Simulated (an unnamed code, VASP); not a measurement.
## GaN: VASP beside the unnamed code

Wanted: the spread between two codes on one cell, functional and k mesh. Of the first pair: The cell is taken from a series of runs on this material, whose earlier steps may have relaxed, scaled, displaced or heated it; both programs get it as it stands.

Calculated with the unnamed code; plane waves, with VASP 6.6.1 beside it; PBEsol.

## Step 1: The structure

It takes space group Fm-3m (No. 225, cubic). Conventional cell: a = 4.220 Å, b = 4.220 Å, c = 4.220 Å, α = 90.00°, β = 90.00°, γ = 90.00°. Ga has 6 N at 2.11 Å nearest. Nearest to N lie 6 Ga at 2.11 Å. Farther neighbours and most contacts between anions are not listed.

## Step 2: VASP: relaxation of cell and atoms, PBEsol

The relaxed volume is the usual yardstick between codes: in a stiff, nearly cubic crystal its relative difference is about their pressure difference at one cell divided by the bulk modulus.

Lines of VASP's logs that name or quote its potential files are left out.

INCAR

```
SYSTEM = GaN
PREC = Accurate
ENCUT = 600
EDIFF = 1E-07
NELM = 120
ISMEAR = -1
SIGMA = 0.02
LREAL = .FALSE.
ALGO = Normal
GGA = PS
NBANDS = 15
LORBIT = 11
LWAVE = .FALSE.
LCHARG = .FALSE.
ISIF = 3
IBRION = 2
NSW = 80
EDIFFG = -0.005
LASPH = .TRUE.
GGA_COMPAT = .FALSE.
NELMIN = 4
EFERMI = MIDGAP
```

POSCAR

```
GaN
1.0
    0.0000000000      2.1100567765      2.1100567765
    2.1100567765      0.0000000000      2.1100567765
    2.1100567765      2.1100567765      0.0000000000
Ga N
1 1
Direct
    0.0000000000      0.0000000000      0.0000000000
    0.5000000000      0.5000000000      0.5000000000
```

KPOINTS

```
Automatic mesh
0
Gamma
11 11 11
0 0 0
```

PAW data sets: Ga_d and N (PBE family, release 64).

Launch:

```sh
$ mpirun -np 1 vasp_std
```

Numbers of over 12 decimals in the logs are rounded to 6 here.

Output:

```text
[banner, memory and clock lines left out]
running    1 mpi-ranks, on    1 nodes
 distrk:  each k-point on    1 cores,    1 groups
 distr:  one band on    1 cores,    1 groups

 POSCAR found type information on POSCAR GaN
 POSCAR found :  2 types and       2 ions
|                                                                             |
|               ----> ADVICE to this user running VASP <----                  |
|                                                                             |
|     You enforced a specific xc type in the INCAR file but a different       |
|     [... a line on the potential file left out ...]
|     I HOPE YOU KNOW WHAT YOU ARE DOING!                                     |
|                                                                             |

 LDA part: xc-table for (Slater+PW92), standard interpolation
 POSCAR, INCAR and KPOINTS ok, starting setup
 FFT: planning ... GRIDC
 FFT: planning ... GRID_SOFT
 FFT: planning ... GRID
 WAVECAR not read
 entering main loop
       N       E                     dE             d eps       ncg     rms          rms(c)
DAV:   1     0.797400067845E+02    0.79740E+02   -0.10135E+04  1943   0.245E+03
DAV:   2    -0.887280858458E+01   -0.88613E+02   -0.81747E+02  1946   0.346E+02
DAV:   3    -0.138373258483E+02   -0.49645E+01   -0.49400E+01  1932   0.742E+01
DAV:   4    -0.138898410658E+02   -0.52515E-01   -0.52502E-01  2087   0.800E+00
DAV:   5    -0.138904052778E+02   -0.56421E-03   -0.56421E-03  2010   0.791E-01    0.683E+00
DAV:   6    -0.123019716526E+02    0.15884E+01   -0.39479E+00  2461   0.429E+01    0.236E+00
DAV:   7    -0.122835277189E+02    0.18444E-01   -0.20841E-01  1904   0.494E+00    0.149E+00
DAV:   8    -0.122632766951E+02    0.20251E-01   -0.29086E-02  2076   0.195E+00    0.446E-01
DAV:   9    -0.122619162927E+02    0.13604E-02   -0.60452E-03  2162   0.177E+00    0.101E-01
DAV:  10    -0.122618370675E+02    0.79225E-04   -0.53115E-04  2009   0.316E-01    0.204E-02
DAV:  11    -0.122618361268E+02    0.94071E-06   -0.30437E-05  2037   0.575E-02    0.992E-03
DAV:  12    -0.122618368796E+02   -0.75278E-06   -0.92619E-07  2151   0.208E-02    0.123E-03
DAV:  13    -0.122618368601E+02    0.19475E-07   -0.63573E-08  1345   0.288E-03
   1 F= -.12261837E+02 E0= -.12261837E+02  d E =-.122618E+02
 curvature:   0.00 expect dE= 0.000E+00 dE for cont linesearch  0.000E+00
 trial: gam= 0.00000 g(F)=  0.677E-60 g(S)=  0.406E-04 ort = 0.000E+00 (trialstep = 0.100E+01)
 search vector abs. value=  0.406E-04
 bond charge predicted
       N       E                     dE             d eps       ncg     rms          rms(c)
DAV:   1    -0.122622509137E+02   -0.41403E-03   -0.49952E-03  1974   0.190E+00    0.123E-01
DAV:   2    -0.122619376551E+02    0.31326E-03   -0.39963E-04  2128   0.666E-01    0.581E-02
DAV:   3    -0.122618494689E+02    0.88186E-04   -0.91827E-05  1932   0.360E-01    0.118E-02
DAV:   4    -0.122618406950E+02    0.87738E-05   -0.13622E-05  2299   0.512E-02    0.128E-03
DAV:   5    -0.122618407089E+02   -0.13882E-07   -0.22033E-07  1792   0.577E-03
   2 F= -.12261841E+02 E0= -.12261841E+02  d E =-.384885E-05
 trial-energy change:   -0.000004  1 .order    0.000004   -0.000041    0.000049
 step:   0.5836(harm=  0.4550)  dis= 0.00000  next Energy=   -12.261850 (dE=-0.134E-04)
 bond charge predicted
       N       E                     dE             d eps       ncg     rms          rms(c)
DAV:   1    -0.122619191971E+02   -0.78502E-04   -0.86409E-04  1960   0.787E-01    0.512E-02
DAV:   2    -0.122618650486E+02    0.54149E-04   -0.70157E-05  2121   0.280E-01    0.240E-02
DAV:   3    -0.122618502141E+02    0.14834E-04   -0.15909E-05  1897   0.149E-01    0.498E-03
DAV:   4    -0.122618487717E+02    0.14424E-05   -0.23265E-06  2307   0.211E-02    0.536E-04
DAV:   5    -0.122618487679E+02    0.37758E-08   -0.36265E-08  1120   0.241E-03
   3 F= -.12261849E+02 E0= -.12261849E+02  d E =-.119079E-04
 curvature:  -0.21 expect dE=-0.362E-07 dE for cont linesearch -0.362E-07
 trial: gam=-0.06030 g(F)=  0.283E-59 g(S)=  0.168E-06 ort = 0.261E-05 (trialstep = 0.917E+00)
 search vector abs. value=  0.800E-09
 reached required accuracy - stopping structural energy minimisation
```

From OUTCAR (step 2):

```text
ion  position               nearest neighbor table
   1  0.000  0.000  0.000-   2 2.11   2 2.11   2 2.11   2 2.11   2 2.11   2 2.11
   2  0.500  0.500  0.500-   1 2.11   1 2.11   1 2.11   1 2.11   1 2.11   1 2.11

  LATTYP: Found a face centered cubic cell.
 ALAT       =     4.2201135530

 Subroutine GETGRP returns: Found 48 space group operations
 (whereof 48 operations were pure point group operations)

The static configuration has the point symmetry O_h .

 Found     56 irreducible k-points:

   k-points           NKPTS =     56   k-points in BZ     NKDIM =     56   number of bands    NBANDS=     15

   dimension x,y,z NGX =    24 NGY =   24 NGZ =   24
   dimension x,y,z NGXF=    48 NGYF=   48 NGZF=   48

   ENCUT  =  600.0 eV  44.10 Ry    6.64 a.u.   5.96  5.96  5.96*2*pi/ulx,y,z

   NELECT =      18.0000    total number of electrons

 k-points in reciprocal lattice and weights: Automatic mesh
   0.00000000  0.00000000  0.00000000       0.001
   0.09090909  0.00000000  0.00000000       0.006
   0.18181818  0.00000000  0.00000000       0.006
   0.27272727  0.00000000  0.00000000       0.006
   0.36363636  0.00000000  0.00000000       0.006
   0.45454545  0.00000000  0.00000000       0.006
   0.09090909  0.09090909  0.00000000       0.005
   0.18181818  0.09090909  0.00000000       0.018
   0.27272727  0.09090909  0.00000000       0.018
[...]
-0.36363636  0.45454545  0.18181818       0.018
  -0.27272727  0.45454545  0.18181818       0.018

 average (electrostatic) potential at core
       1 -61.4445       2 -59.6766

 E-fermi :   8.1738

 k-point     1 :       0.0000    0.0000    0.0000
  band No.  band energies     occupation
    ...
      5      -6.0165      2.00000
      6      -6.0165      2.00000
      7       7.2924      2.00000
      8       7.2924      2.00000
      9       7.2924      2.00000
     10      10.0930      0.00000
     11      22.4444      0.00000
     12      22.4444      0.00000
     13      22.4444      0.00000
     14      23.5840      0.00000
    ...

 k-point     2 :       0.0909    0.0000    0.0000
  band No.  band energies     occupation
    ...
      5      -6.0279      2.00000
      6      -6.0279      2.00000
      7       6.2765      2.00000
      8       7.3111      2.00000
      9       7.3111      2.00000
     10      10.9220      0.00000
     11      20.2373      0.00000
     12      21.7927      0.00000
     13      21.7927      0.00000
     14      23.4881      0.00000
    ...

 k-point     3 :       0.1818    0.0000    0.0000
  band No.  band energies     occupation
    ...
      5      -6.0209      2.00000
      6      -6.0209      2.00000
      7       4.4510      2.00000
      8       7.3684      2.00000
      9       7.3684      2.00000
     10      12.1138      0.00000
     11      18.2561      0.00000
     12      20.2150      0.00000
     13      20.2150      0.00000
     14      23.2414      0.00000
    ...

  Total        0.0015259      0.0015259      0.0015259      0.0000000      0.0000000      0.0000000
  in kB        0.1299870      0.1299870      0.1299870      0.0000000      0.0000000      0.0000000
  external PRESSURE =       0.1299870 kB  Pullay stress =       0.0000000 kB

  energy-cutoff  :      600.00
  volume of cell :       18.81
      direct lattice vectors                 reciprocal lattice vectors
    -0.000000000  2.110759945  2.110759945    -0.236881509  0.236881509  0.236881509
     2.110759945 -0.000000000  2.110759945     0.236881509 -0.236881509  0.236881509
     2.110759945  2.110759945  0.000000000     0.236881509  0.236881509 -0.236881509

 POSITION                                       TOTAL-FORCE (eV/Angst)
 -----------------------------------------------------------------------------------
      0.00000     -0.00000      0.00000         0.000000     -0.000000     -0.000000
      2.11076      2.11076      2.11076        -0.000000      0.000000      0.000000
 -----------------------------------------------------------------------------------
    total drift:                                0.000000     -0.000000     -0.000000

  FREE ENERGIE OF THE ION-ELECTRON SYSTEM (eV)
  ---------------------------------------------------
  free  energy   TOTEN  =       -12.2618487679 eV

  energy  without entropy=      -12.2618487675  energy(sigma->0) =      -12.26184877

 reached required accuracy - stopping structural energy minimisation

 total charge
# of ion       s       p       d       tot
------------------------------------------
    1        0.719   0.750  10.200  11.670
    2        1.232   2.471   0.000   3.703
--------------------------------------------------
tot          1.951   3.221  10.200  15.372

[... 3 further parts left out ...]
```

## Step 3: unnamed code: relaxation of cell and atoms, PBEsol

The unnamed code runs on its PAW soft_1 files.

The same cell, functional, mesh and smearing now go to the unnamed code.

input.yaml

```yaml
crystal:
  lattice:
    - [0.0, 2.1100567765, 2.1100567765]
    - [2.1100567765, 0.0, 2.1100567765]
    - [2.1100567765, 2.1100567765, 0.0]
  atoms:
    - { symbol: Ga, position: [0.0, 0.0, 0.0] }
    - { symbol: "N", position: [0.5, 0.5, 0.5] }
kpoints:
  mp_grid: { grid: [11, 11, 11] }
scf:
  occupations: { method: fermi_dirac, width: 0.02 }
hamiltonian:
  xc: pbesol
  pseudopotentials: { kind: paw, paw: { folder: soft_1 }, xc_functional: pbe }
basis:
  ecutwfc: 600
output:
  forces: true
  stress: true
relax:
  f_tol: 0.005
  max_steps: 70
  cell: { stress_tol: 0.02, p_target: 0 }
```

Launch:

```sh
$ dft run input.yaml --threads 4 --pin off --max-ram 10240MiB --backend cpu --events-out ev --progress --plain --runs-dir out
```

Output:

```text
Engine: dft, aarch64-unknown-linux-gnu
Pseudopotentials: kind: paw
Pseudopotential: Ga, paw, valence charge 13, recommended cutoff 420 eV (normal), soft_1/Ga.paw
Pseudopotential: N, paw, valence charge 5, recommended cutoff 420 eV (normal), soft_1/N.paw
Functional definition: PBEsol
  exchange = pbesol_x
  correlation = pbesol_c
Crystal: 2 atoms, lattice volume = 18.789 Å³
Basis set: ecut = 600 eV, 609 PW (Γ), exchange–correlation on 48×48×48 points (8 copies of the dense FFT grid, shifted against one another)
Bands: 13, of which v1, the nominal top of the filled ones, is band 9 counted from 1 (8 counted from 0)
Symmetry: 48 space group operations
Space group: Fm-3m (ITA 225), of the structure as read, at distance tolerance 2.7e-5 Å
k-points: 56 of 1331
Non-local potential: Ga, projectors of the file, l = 0: 2, l = 1: 2, l = 2: 3, l = 3: 1
Non-local potential: N, projectors of the file, l = 0: 2, l = 1: 2, l = 2: 1
PAW form: soft (Blöchl's): semilocal exchange-correlation on the pseudo side does not see the compensation charge
PAW frozen core: Ga, regenerated for the run's functional, and the local potential with it (the file was generated under x = pbe(κ = 0.804, μ = 0.219515), c = pbe(β = 0.066725))
PAW frozen core: N, regenerated for the run's functional, and the local potential with it (the file was generated under x = pbe(κ = 0.804, μ = 0.219515), c = pbe(β = 0.066725))
PAW one-centre angular grid: Ga, 590 points (default); XC on 64 Gauss nodes
PAW one-centre angular grid: N, 110 points (default); XC on 64 Gauss nodes
Initial density: superposition of atomic densities (chi_scale 0.1, normalization cell, long waves kept (reshape's long-wave potential 0.00 eV rms))
Initial wavefunctions: pseudopotential atomic-orbital guess
Functional: x = pbesol(κ = 0.804, μ = 0.123457), c = pbesol(β = 0.046)
SCF iter   1: F=—  HF=-4122.433313 eV  |F-HF|=—  |Δ(HF+E_count)|=         —  Δρ=1.12e-1  dr2=1.59e0  ethr=3.10e-3  ⟨swp⟩=4.4  Hψ=3593  notcnv=0
preconditioner: auto → none  [insulator: Δε(μ)=1.886 eV  Ē_g=19.352 eV  σ=0.020 eV  W_gap=1.00  n_scr=8 (ndim 8)  ℏωp=36.3 eV  f_vac=0.000  D(μ)=0.00/eV (n_scr^D=0)  ε∞_Penn≈4.5]
SCF iter   2: F=—  HF=-4122.065988 eV  |F-HF|=—  |Δ(HF+E_count)|=   3.67e-1  Δρ=4.97e-2  dr2=2.85e-1  ethr=3.10e-3  ⟨swp⟩=2.0  Hψ=1409  notcnv=0
SCF iter   3: F=—  HF=-4122.003406 eV  |F-HF|=—  |Δ(HF+E_count)|=   6.26e-2  Δρ=9.83e-3  dr2=7.18e-3  ethr=1.59e-3  ⟨swp⟩=2.2  Hψ=1111  notcnv=0
SCF iter   4: F=—  HF=-4121.998556 eV  |F-HF|=—  |Δ(HF+E_count)|=   4.85e-3  Δρ=1.29e-3  dr2=1.94e-4  ethr=3.99e-5  ⟨swp⟩=2.0  Hψ=1579  notcnv=0
SCF iter   5: F=—  HF=-4121.998205 eV  |F-HF|=—  |Δ(HF+E_count)|=   3.51e-4  Δρ=2.65e-4  dr2=6.78e-6  ethr=1.08e-6  ⟨swp⟩=2.0  Hψ=1467  notcnv=0
SCF iter   6: F=—  HF=-4121.998188 eV  |F-HF|=—  |Δ(HF+E_count)|=   1.69e-5  Δρ=1.30e-5  dr2=7.37e-9  ethr=5.56e-10  ⟨swp⟩=3.1  Hψ=3197  notcnv=0
SCF iter   7: F=-4121.998188 eV  HF=-4121.998188 eV  |F-HF|=1.12e-10  |Δ(HF+E_count)|=   2.66e-9  Δρ=1.39e-6  dr2=1.04e-10  ethr=4.09e-11  ⟨swp⟩=4.0  Hψ=2285  notcnv=0
SCF 1 converged in 7 iterations: F = -4121.998188 eV  dr2 = 1.04e-10
  greatest PAW one-centre occupation: 0.997 electrons in one spin orbital (limit 2), on the Ga atom at site 0 (counted from 0), in its partial waves of l = 2
relax step   1: F+E_penalty+E_count = -4121.99818811 eV  Δ(F+E_penalty+E_count) = +0.000e0 eV  max|allowed force component| = 5.801e-30 eV/Å  Δτ_max = 0.0000 Å  P = -0.001 GPa  Ω = 18.789 Å³  (7 SCF iters, dr2 threshold 1.00e-7 eV, accepted)
Initial density: handed on by an earlier stage of this run
Initial wavefunctions: pseudopotential atomic-orbital guess (no wavefunctions were taken with the density)
iter 1 solved again at ethr=1.44e-8 eV; its pass at ethr=3.10e-3 eV (dr2=2.60e-6 eV) is discarded
SCF iter   1: F=—  HF=-4121.998187 eV  |F-HF|=—  |Δ(HF+E_count)|=         —  Δρ=1.43e-6  dr2=1.10e-10  ethr=1.44e-8  ⟨swp⟩=3.1  Hψ=5803  notcnv=0
eigensolver tolerance schedule: the retry pair's looser diagonalisation over-reported the residual by 23518.73 of it (diagonalisation noise at 0.12 of the residual, at the tolerance the schedule requests for it); recorded, not acted on — ethr = c·dr2/N_el stays at c = 1.0e-1
preconditioner: auto → none  [insulator: Δε(μ)=0.692 eV  Ē_g=19.317 eV  σ=0.020 eV  W_gap=1.00  n_scr=8 (ndim 8)  ℏωp=36.3 eV  f_vac=0.000  D(μ)=0.00/eV (n_scr^D=0)  ε∞_Penn≈4.5]
SCF iter   2: F=—  HF=-4121.998188 eV  |F-HF|=—  |Δ(HF+E_count)|=   1.21e-6  Δρ=8.59e-7  dr2=4.40e-11  ethr=1.00e-12  ⟨swp⟩=2.2  Hψ=1248  notcnv=0
SCF iter   3: F=—  HF=-4121.998188 eV  |F-HF|=—  |Δ(HF+E_count)|=  4.00e-11  Δρ=1.72e-7  dr2=3.50e-12  ethr=1.00e-12  ⟨swp⟩=1.0  Hψ=728  notcnv=0
iter 4 did not close the SCF: its close was put off for the readings that it lacked (scf_convergence_deferred on its scf_iter line)
SCF iter   4: F=-4121.998188 eV  HF=-4121.998188 eV  |F-HF|=1.82e-12  |Δ(HF+E_count)|=  5.46e-12  Δρ=2.35e-8  dr2=3.62e-14  ethr=1.00e-12  ⟨swp⟩=1.0  Hψ=728  notcnv=0
iter 5 did not close the SCF: its close was put off for the readings that it lacked (scf_convergence_deferred on its scf_iter line)
SCF iter   5: F=-4121.998188 eV  HF=-4121.998188 eV  |F-HF|=9.09e-13  |Δ(HF+E_count)|=  9.09e-13  Δρ=8.60e-9  dr2=7.20e-15  ethr=1.00e-12  ⟨swp⟩=1.0  Hψ=728  notcnv=0
iter 6 did not close the SCF: its close was put off for the readings that it lacked (scf_convergence_deferred on its scf_iter line)
SCF iter   6: F=-4121.998188 eV  HF=-4121.998188 eV  |F-HF|=0.00e0  |Δ(HF+E_count)|=  9.09e-13  Δρ=2.52e-9  dr2=4.60e-16  ethr=1.00e-12  ⟨swp⟩=1.0  Hψ=728  notcnv=0
iter 7 did not close the SCF: its close was put off for the readings that it lacked (scf_convergence_deferred on its scf_iter line)
SCF iter   7: F=-4121.998188 eV  HF=-4121.998188 eV  |F-HF|=0.00e0  |Δ(HF+E_count)|=    0.00e0  Δρ=8.89e-10  dr2=5.61e-17  ethr=1.00e-12  ⟨swp⟩=1.0  Hψ=728  notcnv=0
SCF iter   8: F=-4121.998188 eV  HF=-4121.998188 eV  |F-HF|=9.09e-13  |Δ(HF+E_count)|=    0.00e0  Δρ=2.95e-10  dr2=6.05e-18  ethr=1.00e-12  ⟨swp⟩=2.0  Hψ=1907  notcnv=0
SCF 2 converged in 8 iterations: F = -4121.998188 eV  dr2 = 6.05e-18
relax step   2: F+E_penalty+E_count = -4121.99818811 eV  Δ(F+E_penalty+E_count) = -7.094e-11 eV  max|allowed force component| = 4.766e-30 eV/Å  Δτ_max = 0.0000 Å  P = -0.001 GPa  Ω = 18.789 Å³  stress off target by 9.22e-4 GPa  SCF on the basis re-selected at this cell (its energy is not comparable with the rows above)  (8 SCF iters)
basis re-selected at this cell: Δ(F+E_penalty+E_count) = -7.094e-11 eV, ΔP = -0.000 GPa vs the last step (what re-selecting the basis moved, of the pressure what is left beyond the Pulay correction that the steps carried, after the strain that the cell walked since its last selection, with what the two solves' SCF thresholds leave and, on support functions, any second-order correction that the steps lacked; it is no  [...]
SCF converged after 8 iterations
Free energy (F): -4121.998188 eV
Harris-Foulkes:  -4121.998188 eV  (|F-HF|=9.09e-13)
Internal energy: -4121.998188 eV  (E = F + TS)
E sigma→0 (E₀):  -4121.998188 eV
Fermi energy:    13.483528 eV
--- Per-component energies (eV) ---
  E_band       = 46.440353
  E_kinetic    = 241.397330
  E_local      = -1126.509706  (includes V_loc(G=0)·N_el)
  E_nonlocal   = -51.776828
  E_hartree    = 777.779177
  E_xc         = -121.402330
  E_vxc        = -130.944138  (∫ρ·V_xc dr)
  E_paw        = -2083.196160  (= ΣΔE_a)
  E_vpaw       = -441.284664  (= ΣTr[D̂ρ^β])
  E_aug_tail   = 0.000007  (compensation charges beyond the density's cutoff)
  E_ewald      = -1759.180755
  E_core_change = 0.891078  (= ΣΔE_core)
  E_smearing   = -0.000000  (= −TS)
  E_closure    = 0.000000  (closes the sum)
  Σ components = -4121.998188   (vs F -4121.998188, Δ=0.00e0)
--- Forces (eV/Å), atoms counted from 1 ---
  atom   1  Ga    -0.00000000     0.00000000     0.00000000
  atom   2  N      0.00000000    -0.00000000     0.00000000
  max |Σ_I F_I| component: 8.35e-30 eV/Å
--- Stress (GPa, compression-positive) ---
       -0.000922      -0.000000      -0.000000
       -0.000000      -0.000922      -0.000000
       -0.000000      -0.000000      -0.000922
  P = ⅓ Tr σ = -0.0009 GPa (-0.009 kbar)
--- Relaxed structure (1 steps of the walk, 1 accepted, 1 SCFs on fresh bases) ---
  F+E_penalty+E_count = -4121.99818811 eV   max|allowed force component| = 4.766e-30 eV/Å   (the final SCF, on the basis selected at the relaxed cell)
  cell:  # Å, volume = 18.7894 Å³
    - [0.0, 2.1100567765, 2.1100567765]
    - [2.1100567765, 0.0, 2.1100567765]
    - [2.1100567765, 2.1100567765, 0.0]
  atoms:
    - { symbol: Ga, position: [0.0, 0.0, 0.0] }
    - { symbol: N, position: [0.5, 0.5, 0.5] }
```

Together with a second run for the bands (not shown), it took 2 s on 4 threads of Arm Neoverse V1, shared host.

In the SCF lines HF is the Harris–Foulkes energy and dr2 the Hartree energy of the density residual, in eV; the loop may stop once dr2 is under the threshold and the program's other checks hold. Hψ counts applications of the Hamiltonian.

## Step 4: Comparison

Known differences besides the potentials themselves: the unnamed code makes its cores anew for this functional, VASP keeps those of its PBE data sets; the unnamed code adds a Pulay correction to the stress that steers its cell, VASP none. Total energies have different zeros and are not compared.

Both answers:

```
                                         quantity  unnamed  VASP  difference
                                      volume (Å³)   18.79  18.81     -0.10 %
edge a after relaxation, in the typed setting (Å)   2.984  2.985     -0.03 %
```

(Continued in part 2 of 2.)

[Lines on the potential files, build, host, timing and source positions are cut from VASP's logs without a mark.]

[Logs are printed without paths, hosts, clocks, repeated set-up lines and the standing remarks that a program may print on its own settings, such as how far it seeks lower states.]

[Hosts, paths, dates, database ids (printed as entryN), source tags and the programs' standing remarks are cut or masked in the printed files.]

[VASP runs that did not converge can be left out without a line of their own.]
